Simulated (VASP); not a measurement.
All values below come from r2SCAN meta-GGA, VASP's PBE PAW potentials (set 64) (plane waves; VASP).

The input files of a VASP run:

File KPOINTS:
```
Automatic mesh
0
Gamma
9 18 10
0 0 0
```

File POSCAR:
```
Co
1.0
  4.9253493512   0.0000000000   0.0000000000
 -1.2313373378   2.1327390299   0.0000000000
  0.0000000000   0.0000000000   4.0147450352
Co
4
Cart
 -0.0000012313   1.4218267308   1.0036862588
  2.4626734443   1.4218267308   1.0036862588
  1.2313385691   0.7109122991   3.0110587764
  3.6940132447   0.7109122991   3.0110587764
```

### INCAR
```
! general
SYSTEM  = Co
PREC    = Accurate
ENCUT   = 400   ! plane-wave cut-off (eV)
LREAL   = .False.   ! projection in real space or not
LASPH   = .True.

! electronic loop
EDIFF   = 1E-6
NELM    = 100   ! most electronic steps
ALGO    = Normal
LMAXMIX = 4   ! l cut-off of mixed one-centre charges
LMIXTAU = .True.

! smearing
ISMEAR  = 0
SIGMA   = 0.05

! functional
METAGGA = R2SCAN

! spin
ISPIN   = 2   ! spin-polarised

! ions
ISIF    = 2   ! forces and stress, cell fixed

! output
LWAVE   = .False.
LCHARG  = .False.
LORBIT  = 11
```

POTCAR, in this order: Co (PBE.64 set). Program: vasp_std. The INCAR's line for the starting moments is left out here: they are 1.7, -1.7, 1.7 and -1.7 μB on the four atoms in order, an antiferromagnetic start.

The resulting files:

**OUTCAR**
```
 ion  position               nearest neighbor table
   1  0.167  0.667  0.250-   4 2.46   4 2.46   3 2.46   3 2.46   3 2.46   3 2.46   2 2.46   2 2.46
                             2 2.46   2 2.46
   2  0.667  0.667  0.250-   3 2.46   3 2.46   4 2.46   4 2.46   4 2.46   4 2.46   1 2.46   1 2.46
                             1 2.46   1 2.46
   3  0.333  0.333  0.750-   2 2.46   2 2.46   1 2.46   1 2.46   1 2.46   1 2.46   4 2.46   4 2.46
                             4 2.46   4 2.46
   4  0.833  0.333  0.750-   1 2.46   1 2.46   2 2.46   2 2.46   2 2.46   2 2.46   3 2.46   3 2.46
                             3 2.46   3 2.46
  LATTYP: Found a simple orthorhombic cell.
 ALAT       =     2.4626748484
 B/A-ratio  =     1.6302375597
 C/A-ratio  =     1.7320507265
 Subroutine PRICEL returns following result:
  LATTYP: Found a hexagonal cell.
 ALAT       =     2.4626746756
 C/A-ratio  =     1.6302376741
 Subroutine GETGRP returns: Found  8 space group operations
The static configuration has the point symmetry C_2h.
 The point group associated with its full space group is D_2h.
The dynamic configuration has the point symmetry C_2h.
The overall configuration has the point symmetry C_2h.
 Subroutine INISYM returns: Found  8 space group operations
 Subroutine IBZKPT returns following result:
 Found    300 irreducible k-points:

 Following reciprocal coordinates:
            Coordinates               Weight
  0.000000  0.000000  0.000000      1.000000
  0.111111 -0.000000  0.000000      2.000000
  0.222222 -0.000000  0.000000      2.000000
  0.333333  0.000000  0.000000      2.000000
  0.444444 -0.000000  0.000000      2.000000
  0.000000  0.055556  0.000000      4.000000
  0.111111  0.055556  0.000000      4.000000
  0.222222  0.055556  0.000000      4.000000
  0.333333  0.055556  0.000000      4.000000
  0.444444  0.055556  0.000000      2.000000
  0.000000  0.111111  0.000000      4.000000
  0.111111  0.111111  0.000000      4.000000
  0.222222  0.111111  0.000000      4.000000
  0.333333  0.111111  0.000000      4.000000
 -0.111111  0.111111  0.000000      2.000000
  0.000000  0.166667  0.000000      4.000000
  0.111111  0.166667  0.000000      4.000000
  0.222222  0.166667  0.000000      4.000000
  0.333333  0.166667  0.000000      2.000000
 -0.222222  0.166667  0.000000      4.000000
  0.000000  0.222222  0.000000      4.000000
  0.111111  0.222222  0.000000      4.000000
  0.222222  0.222222  0.000000      4.000000
 -0.333333  0.222222  0.000000      4.000000
 -0.222222  0.222222  0.000000      2.000000
  0.000000  0.277778  0.000000      4.000000
  0.111111  0.277778  0.000000      4.000000
  0.222222  0.277778  0.000000      2.000000
 -0.444444  0.277778  0.000000      4.000000
 -0.333333  0.277778  0.000000      4.000000
  0.000000  0.333333  0.000000      4.000000
  0.111111  0.333333  0.000000      4.000000
  0.444444  0.333333  0.000000      4.000000
 -0.444444  0.333333  0.000000      4.000000
 -0.333333  0.333333  0.000000      2.000000
  0.000000  0.388889  0.000000      4.000000
  0.111111  0.388889  0.000000      2.000000
  0.333333  0.388889  0.000000      4.000000
  0.444444  0.388889  0.000000      4.000000
 -0.444444  0.388889  0.000000      4.000000
   k-points           NKPTS =    300   k-points in BZ     NKDIM =    300   number of bands    NBANDS=     22
   number of dos      NEDOS =    301   number of ions     NIONS =      4
   total plane-waves  NPLWV =  14336
   dimension x,y,z NGX =    32 NGY =   16 NGZ =   28
   dimension x,y,z NGXF=    64 NGYF=   32 NGZF=   56
   ions per type =               4
   PREC   = accura    normal or accurate (medium, high low for compatibility)
...
```

OSZICAR:
```
       N       E                     dE             d eps       ncg     rms          rms(c)
DAV:   1     0.188626605333E+03    0.18863E+03   -0.14400E+04 26400   0.192E+03
DAV:   2    -0.457501190761E+02   -0.23438E+03   -0.22790E+03 26928   0.379E+02
DAV:   3    -0.619536431255E+02   -0.16204E+02   -0.15419E+02 33012   0.128E+02
DAV:   4    -0.627802676198E+02   -0.82662E+00   -0.78748E+00 31792   0.263E+01
DAV:   5    -0.628024028232E+02   -0.22135E-01   -0.22100E-01 35674   0.384E+00    0.247E+01
DAV:   6    -0.531323782697E+02    0.96700E+01   -0.95050E+01 29000   0.144E+02    0.167E+01
DAV:   7    -0.515165401802E+02    0.16158E+01   -0.10376E+01 27514   0.486E+01    0.705E+00
DAV:   8    -0.515774318131E+02   -0.60892E-01   -0.52334E-01 33462   0.817E+00    0.247E+00
DAV:   9    -0.515413486601E+02    0.36083E-01   -0.46776E-02 38626   0.342E+00    0.109E+00
DAV:  10    -0.515356389529E+02    0.57097E-02   -0.51433E-02 30356   0.311E+00    0.255E-01
DAV:  11    -0.515376870094E+02   -0.20481E-02   -0.85152E-03 33742   0.110E+00    0.251E-01
DAV:  12    -0.515384954622E+02   -0.80845E-03   -0.50415E-03 38616   0.101E+00    0.132E-01
DAV:  13    -0.515387703595E+02   -0.27490E-03   -0.62897E-04 33682   0.348E-01    0.852E-02
DAV:  14    -0.515391768177E+02   -0.40646E-03   -0.35739E-03 44162   0.653E-01    0.427E-02
DAV:  15    -0.515392177927E+02   -0.40975E-04   -0.37520E-04 40196   0.207E-01    0.420E-02
DAV:  16    -0.515392254077E+02   -0.76150E-05   -0.77442E-05 41510   0.917E-02    0.313E-02
DAV:  17    -0.515392247487E+02    0.65902E-06   -0.17123E-05 31856   0.458E-02    0.115E-02
DAV:  18    -0.515392242868E+02    0.46194E-06   -0.38848E-06 16078   0.243E-02
   1 F= -.51539224E+02 E0= -.51536088E+02  d E =-.627202E-02  mag=    -0.0000
```

File OUTCAR:
```
------------------------ aborting loop because EDIFF is reached ----------------------------------------
  FORCE on cell =-STRESS in cart. coord.  units (eV):
  Direction    XX          YY          ZZ          XY          YZ          ZX
  --------------------------------------------------------------------------------------
  Total        2.2115523     -0.1371445     -0.8639468      2.0340313     -0.0000000      0.0000000
  in kB       84.0185272     -5.2102229    -32.8219862     77.2743707     -0.0000000      0.0000000
  external PRESSURE =      15.3287727 kB  Pullay stress =       0.0000000 kB
  volume of cell :       42.17
      direct lattice vectors                 reciprocal lattice vectors
     4.925349351  0.000000000  0.000000000     0.203031283  0.117220155  0.000000000
    -1.231337338  2.132739030  0.000000000     0.000000000  0.468880621  0.000000000
     0.000000000  0.000000000  4.014745035     0.000000000  0.000000000  0.249081820
 POSITION                                       TOTAL-FORCE (eV/Angst)
 -----------------------------------------------------------------------------------
     -0.00000      1.42183      1.00369         0.279443      0.161337      0.000000
      2.46267      1.42183      1.00369         0.279443      0.161337      0.000000
      1.23134      0.71091      3.01106        -0.279443     -0.161337      0.000000
      3.69401      0.71091      3.01106        -0.279443     -0.161337      0.000000
 -----------------------------------------------------------------------------------
    total drift:                                0.000007     -0.000003     -0.000047
  FREE ENERGIE OF THE ION-ELECTRON SYSTEM (eV)
  ---------------------------------------------------
  free  energy   TOTEN  =       -51.5392242868 eV

  energy  without entropy=      -51.5329522676  energy(sigma->0) =      -51.53608828

 total charge

# of ion       s       p       d       tot
------------------------------------------
    1        0.527   0.592   7.237   8.356
    2        0.527   0.592   7.237   8.356
    3        0.527   0.592   7.237   8.356
    4        0.527   0.592   7.237   8.356
--------------------------------------------------
tot          2.110   2.367  28.949  33.426

 magnetization (x)

# of ion       s       p       d       tot
------------------------------------------
    1        0.006   0.003   1.645   1.654
    2       -0.006  -0.003  -1.645  -1.654
    3        0.006   0.003   1.645   1.654
    4       -0.006  -0.003  -1.645  -1.654
--------------------------------------------------
tot          0.000   0.000   0.000   0.000
```
(Selected blocks of OUTCAR.)

**OUTCAR**
```
 val. band max:       10.7013822097   @ k =   0.0000   0.0000   0.3000

 cond. band min:      10.7020814061   @ k =   0.3333   0.4444   0.2000


 Fermi energy:        10.7014111869

 spin component 1

 k-point     1 :       0.0000    0.0000    0.0000
  band No.  band energies     occupation
      1       0.9469      1.00000
      2       5.2373      1.00000
      3       5.6799      1.00000
      4       5.8701      1.00000
      5       6.0500      1.00000
      6       7.6984      1.00000
      7       7.7215      1.00000
      8       7.7429      1.00000
      9       8.0116      1.00000
     10       8.1899      1.00000
     11       8.2539      1.00000
     12       8.6349      1.00000
     13       8.7527      1.00000
     14       9.4361      1.00000
     15       9.8039      1.00000
     16      10.0495      1.00000
     17      10.1349      1.00000
     18      10.2419      1.00000
     19      10.7934      0.00465
     20      11.4440      0.00000
     21      11.4946      0.00000
     22      11.9826      0.00000

 k-point     2 :       0.1111   -0.0000    0.0000
  band No.  band energies     occupation
      1       1.0635      1.00000
      2       5.2913      1.00000
      3       5.5267      1.00000
      4       5.9779      1.00000
      5       6.0818      1.00000
      6       7.7058      1.00000
      7       7.7289      1.00000
      8       7.7304      1.00000
      9       7.9886      1.00000
     10       8.0455      1.00000
     11       8.2799      1.00000
     12       8.4997      1.00000
     13       8.8814      1.00000
     14       9.4231      1.00000
     15       9.6300      1.00000
     16       9.7849      1.00000
     17      10.0900      1.00000
     18      10.1375      1.00000
     19      11.3933      0.00000
     20      11.4478      0.00000
     21      11.4675      0.00000
     22      11.8290      0.00000

 k-point     3 :       0.2222   -0.0000    0.0000
...
```

The run keeps the antiferromagnetic order it was given. This isn't the ground state of hcp cobalt, which is ferromagnetic.

The structure comes from a computed database's Co entry (P6_3/mmc); how it stands against other phases isn't given here. It was relaxed first, but not in this antiferromagnetic order, so forces and shear stress remain.
